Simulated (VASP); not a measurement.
Level of theory: LDA (Ceperley-Alder, Perdew-Zunger), VASP's LDA PAW potentials (set 64) (plane waves; VASP). Each cell was relaxed at this level.

**Question.** Which of these has an unstable (imaginary) mode at Γ?
A. BaCd2P2, P-3m1 (164)
B. MgSe, F-43m (216)
C. HfPbO3, Pm-3m (221)
D. ZnH2O2, P-3m1 (164)

**Answer.** C, HfPbO3, Pm-3m (221). Its optical Γ-point modes are 122i (×3), 105 (×3), 145 (×3), 600 (×3) cm⁻¹.
